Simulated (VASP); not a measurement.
Consider the following.

```xyz
63
Lattice="10.9371 0.0000 0.0000 0.0000 10.9371 0.0000 0.0000 0.0000 10.9371" Properties=species:S:1:pos:R:3 pbc="T T T"
Si     5.4685     0.0000     0.0000
Si     6.8357     1.3671     1.3671
Si     8.2028     2.7343     0.0000
Si     9.5699     4.1014     1.3671
Si     8.2028     0.0000     2.7343
Si     9.5699     1.3671     4.1014
Si     0.0000     0.0000     0.0000
Si     1.3671     1.3671     1.3671
Si     2.7343     2.7343     0.0000
Si     4.1014     4.1014     1.3671
Si     5.4685     5.4685     0.0000
Si     6.8357     6.8357     1.3671
Si     8.2028     8.2028     0.0000
Si     9.5699     9.5699     1.3671
Si     2.7343     0.0000     2.7343
Si     4.1014     1.3671     4.1014
Si     5.5105     2.7230     2.7136
Si     8.2146     5.4653     2.7096
Si     9.5699     6.8357     4.1014
Si     5.4685     0.0000     5.4685
Si     6.8357     1.3671     6.8357
Si     8.2069     2.7804     5.4770
Si     9.5699     4.1014     6.8357
Si     8.2028     0.0000     8.2028
Si     9.5699     1.3671     9.5699
Si     0.0000     5.4685     0.0000
Si     1.3671     6.8357     1.3671
Si     2.7343     8.2028     0.0000
Si     4.1014     9.5699     1.3671
Si     0.0000     2.7343     2.7343
Si     1.3671     4.1014     4.1014
Si     2.7343     5.4685     2.7343
Si     4.1014     6.8357     4.1014
Si     5.4685     8.2028     2.7343
Si     6.8357     9.5699     4.1014
Si     0.0000     0.0000     5.4685
Si     1.3671     1.3671     6.8357
Si     2.7343     2.7343     5.4685
Si     4.1014     4.1014     6.8357
Si     6.8357     6.8357     6.8357
Si     8.2028     8.2028     5.4685
Si     9.5699     9.5699     6.8357
Si     2.7343     0.0000     8.2028
Si     4.1014     1.3671     9.5699
Si     5.4685     2.7343     8.2028
Si     6.8357     4.1014     9.5699
Si     8.2028     5.4685     8.2028
Si     9.5699     6.8357     9.5699
Si     0.0000     8.2028     2.7343
Si     1.3671     9.5699     4.1014
Si     0.0000     5.4685     5.4685
Si     1.3671     6.8357     6.8357
Si     2.7343     8.2028     5.4685
Si     4.1014     9.5699     6.8357
Si     0.0000     2.7343     8.2028
Si     1.3671     4.1014     9.5699
Si     2.7343     5.4685     8.2028
Si     4.1014     6.8357     9.5699
Si     5.4685     8.2028     8.2028
Si     6.8357     9.5699     9.5699
Si     0.0000     8.2028     8.2028
Si     1.3671     9.5699     9.5699
Sn     5.5016     5.4359     5.5093
```
Cell charge +1.

Computed with PBE GGA, VASP's PBE PAW potentials (set 64) (plane waves; VASP). Numerical set-up: PREC = Normal, LREAL = Auto, ISYM = 0, NELECT = 251.0, EDIFF = 1E-5, 400 eV cut-off, 1×1×1 Γ-centred mesh, Gaussian smearing of 0.050 eV, potentials Si Sn. Starting moments (MAGMOM): 63*0.0476. The cell's moment is fixed (NUPDOWN = 3). This holds the defect in a high-spin state, which is probably not its ground state: after relaxation the lowest empty spin-down level (5.43 eV) lies below the highest filled spin-up level (5.98 eV).

The cell is charged, with a uniform compensating background. The supercell is sampled at Γ alone, which is coarse: total energies, pressure and levels can be off, energies of defects by several tenths of an eV.

**Question.** The ions are relaxed. Predict the relaxed structure.

**Answer.** 
```xyz
63
Lattice="10.9371 0.0000 0.0000 0.0000 10.9371 0.0000 0.0000 0.0000 10.9371" Properties=species:S:1:pos:R:3 pbc="T T T"
Si     5.4592     0.0260     0.0261
Si     6.7891     1.4447     1.4448
Si     8.1715     2.7678     0.0524
Si     9.4952     4.1495     1.4445
Si     8.1704     0.0522     2.7684
Si     9.4938     1.4459     4.1488
Si    10.9240     0.0137     0.0138
Si     1.3276     1.3861     1.3866
Si     2.6992     2.7325     0.0047
Si     4.0656     4.1075     1.3513
Si     5.4543     5.4839     0.0133
Si     6.8309     6.8722     1.3513
Si     8.2053     8.2389     0.0048
Si     9.5515     9.6106     1.3867
Si     2.6985     0.0039     2.7327
Si     4.0655     1.3508     4.1069
Si     5.3729     2.8307     2.8303
Si     8.1084     5.5649     2.8299
Si     9.5878     6.8726     4.1066
Si     5.4541     0.0125     5.4842
Si     6.8309     1.3506     6.8729
Si     8.1070     2.8310     5.5660
Si     9.5874     4.1071     6.8731
Si     8.2058     0.0043     8.2395
Si     9.5522     1.3865     9.6101
Si    10.9133     5.4794     0.0254
Si     1.3518     6.8586     1.3530
Si     2.7361     8.2025    10.9192
Si     4.0800     9.5867     1.3534
Si    10.8878     2.7684     2.7685
Si     1.3627     4.1029     4.1041
Si     2.6973     5.4855     2.7200
Si     4.1747     6.7644     4.0249
Si     5.4534     8.2415     2.7198
Si     6.8357     9.5775     4.1031
Si    10.9122     0.0265     5.4788
Si     1.3511     1.3531     6.8589
Si     2.6977     2.7187     5.4863
Si     4.1752     4.0251     6.7634
Si     6.9132     6.7635     6.7628
Si     8.2198     8.2412     5.4858
Si     9.5852     9.5871     6.8587
Si     2.7350    10.9187     8.2031
Si     4.0795     1.3530     9.5868
Si     5.4527     2.7196     8.2413
Si     6.8360     4.1024     9.5779
Si     8.2189     5.4864     8.2416
Si     9.5855     6.8590     9.5871
Si    10.9343     8.2395     2.7325
Si     1.3729     9.5656     4.1131
Si    10.9258     5.4836     5.4836
Si     1.3992     6.8205     6.8204
Si     2.7908     8.1480     5.4430
Si     4.1176     9.5393     6.8211
Si    10.9340     2.7327     8.2395
Si     1.3734     4.1130     9.5651
Si     2.7914     5.4428     8.1464
Si     4.1180     6.8206     9.5390
Si     5.4953     8.1471     8.1465
Si     6.8249     9.5652     9.5652
Si     0.0197     8.2028     8.2028
Si     1.3655     9.5728     9.5735
Sn     6.1270     4.8114     4.8124
```
Cell charge +1. The cell ends with 3.00 μB, on the first 30 sites 0.01 0.00 0.01 0.00 0.01 0.00 0.01 0.01 0.02 0.02 0.01 0.02 0.02 0.01 0.02 0.02 0.08 0.08 0.02 0.01 0.02 0.08 0.02 0.02 0.01 0.01 0.02 0.01 0.02 0.01 μB.

**Question.** How much energy does the relaxation gain?

**Answer.** The energy (σ→0) changes by -20.3 meV/atom, in 26 ionic steps.

```csv
step,E(σ→0) (eV),max force (eV/Å),pressure (GPa),volume (Å³)
1,-335.2265,2.870,0.06,1308.29
2,-335.9338,0.976,-0.21,1308.29
3,-335.9490,0.859,-0.24,1308.29
4,-336.0475,0.530,-0.32,1308.29
5,-336.0724,0.456,-0.36,1308.29
6,-336.1296,0.423,-0.40,1308.29
7,-336.1709,0.374,-0.47,1308.29
8,-336.2108,0.354,-0.53,1308.29
9,-336.2772,0.349,-0.71,1308.29
10,-336.2816,0.372,-0.77,1308.29
11,-336.3267,0.337,-0.85,1308.29
12,-336.4013,0.240,-1.05,1308.29
13,-336.4043,0.267,-1.09,1308.29
14,-336.4364,0.204,-1.13,1308.29
15,-336.4439,0.215,-1.15,1308.29
16,-336.4673,0.176,-1.15,1308.29
17,-336.4776,0.129,-1.14,1308.29
18,-336.4898,0.088,-1.12,1308.29
19,-336.4903,0.105,-1.11,1308.29
20,-336.4972,0.054,-1.10,1308.29
21,-336.4977,0.066,-1.09,1308.29
22,-336.5002,0.036,-1.09,1308.29
23,-336.5002,0.037,-1.09,1308.29
24,-336.5015,0.036,-1.09,1308.29
25,-336.5017,0.038,-1.10,1308.29
26,-336.5026,0.027,-1.10,1308.29
```

The cell is a supercell with a defect, built from Si (diamond): Sn_Si-vac_Si, charge +1.
